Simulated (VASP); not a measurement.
Method: LDA (Ceperley-Alder, Perdew-Zunger), VASP's LDA PAW potentials (set 64) (plane waves; VASP).

A VASP calculation is set up with these files.

KPOINTS:
```
k-points along high-symmetry lines
15
Line-mode
Reciprocal
  0.000000   0.000000   0.000000 ! GAMMA
  0.500000   0.000000   0.500000 ! X

  0.500000   0.000000   0.500000 ! X
  0.625000   0.250000   0.625000 ! U

  0.375000   0.375000   0.750000 ! K
  0.000000   0.000000   0.000000 ! GAMMA

  0.000000   0.000000   0.000000 ! GAMMA
  0.500000   0.500000   0.500000 ! L

  0.500000   0.500000   0.500000 ! L
  0.500000   0.250000   0.750000 ! W

  0.500000   0.250000   0.750000 ! W
  0.500000   0.000000   0.500000 ! X
```

### POSCAR
```
CoSi2
1
    0.0000000000     2.6391827051     2.6391827051
    2.6391827051     0.0000000000     2.6391827051
    2.6391827051     2.6391827051     0.0000000000
Co Si
1 2
Direct
  0.0000000000   0.0000000000   0.0000000000
  0.2500000000   0.2500000000   0.2500000000
  0.7500000000   0.7500000000   0.7500000000
```

### INCAR
```
# general
SYSTEM  = CoSi2
PREC    = Accurate
ENCUT   = 520
LREAL   = .FALSE.
LASPH   = .TRUE.
ICHARG  = 11

# electronic loop
EDIFF   = 1E-7
NELM    = 100
ALGO    = Normal
LMAXMIX = 4

# smearing
ISMEAR  = 0
SIGMA   = 0.05

# output
LWAVE   = .FALSE.
LCHARG  = .FALSE.
LORBIT  = 11
```

POTCAR, in this order: Co Si (LDA.64 set). Program: vasp_std. Read from the step before: CHGCAR.

Output

### OSZICAR
```
       N       E                     dE             d eps       ncg     rms          rms(c)
DAV:   1     0.697594253408E+02    0.69759E+02   -0.71923E+03  2160   0.138E+03
DAV:   2    -0.173057999935E+02   -0.87065E+02   -0.81171E+02  2216   0.259E+02
DAV:   3    -0.214075977181E+02   -0.41018E+01   -0.40254E+01  2764   0.651E+01
DAV:   4    -0.215005470907E+02   -0.92949E-01   -0.91536E-01  2736   0.903E+00
DAV:   5    -0.215031570854E+02   -0.26100E-02   -0.26050E-02  2908   0.156E+00
DAV:   6    -0.215032809815E+02   -0.12390E-03   -0.12389E-03  3164   0.277E-01
DAV:   7    -0.215032827509E+02   -0.17694E-05   -0.17693E-05  2896   0.286E-02
DAV:   8    -0.215032828110E+02   -0.60115E-07   -0.58950E-07  2408   0.422E-03
   1 F= -.21503283E+02 E0= -.21501845E+02  d E =-.287586E-02
```

File OUTCAR:
```
 val. band max:       11.7096107495   @ k =   0.0000   0.0000   0.0000

 cond. band min:      11.7273468483   @ k =   0.0357   0.0357   0.0357



 k-point     1 :       0.0000    0.0000    0.0000
  band No.  band energies     occupation
      1      -2.8131      2.00000
      2       6.3055      2.00000
      3       6.3055      2.00000
      4       6.3055      2.00000
      5       8.5386      2.00000
      6       8.5386      2.00000
      7      11.7096      1.23195
      8      14.0808      0.00000
      9      14.0808      0.00000
     10      14.0924      0.00000
     11      14.1869      0.00000
     12      14.1869      0.00000

 k-point     2 :       0.0357    0.0000    0.0357
  band No.  band energies     occupation
      1      -2.7864      2.00000
      2       6.2605      2.00000
      3       6.3072      2.00000
      4       6.3072      2.00000
      5       8.5138      2.00000
      6       8.5458      2.00000
      7      11.7357      0.65776
      8      13.4666      0.00000
      9      13.4666      0.00000
     10      13.9919      0.00000
     11      14.2476      0.00000
     12      14.8392      0.00000

 k-point     3 :       0.0714    0.0000    0.0714
  band No.  band energies     occupation
      1      -2.7064      2.00000
      2       6.1328      2.00000
      3       6.3127      2.00000
      4       6.3127      2.00000
      5       8.4385      2.00000
      6       8.5673      2.00000
      7      11.8046      0.01678
      8      12.8399      0.00000
      9      12.8399      0.00000
     10      13.7117      0.00000
     11      14.4318      0.00000
     12      15.5144      0.00000

 k-point     4 :       0.1071    0.0000    0.1071
  band No.  band energies     occupation
      1      -2.5734      2.00000
      2       5.9408      2.00000
      3       6.3228      2.00000
      4       6.3228      2.00000
      5       8.3093      2.00000
      6       8.6020      2.00000
      7      11.8947      0.00000
...
```

The density is held fixed in this step, so its total energy and stress have no physical meaning. The Fermi level and occupations come from the k-points of the path alone, not from a mesh over the whole zone, and the printed band maximum and minimum don't mark a gap.

The compound is CoSi2 in the fluorite structure. It was relaxed first. The run is not spin-polarised, so no magnetic state was tried. The electron count is odd and the run is not spin-polarised, which forces a metal.
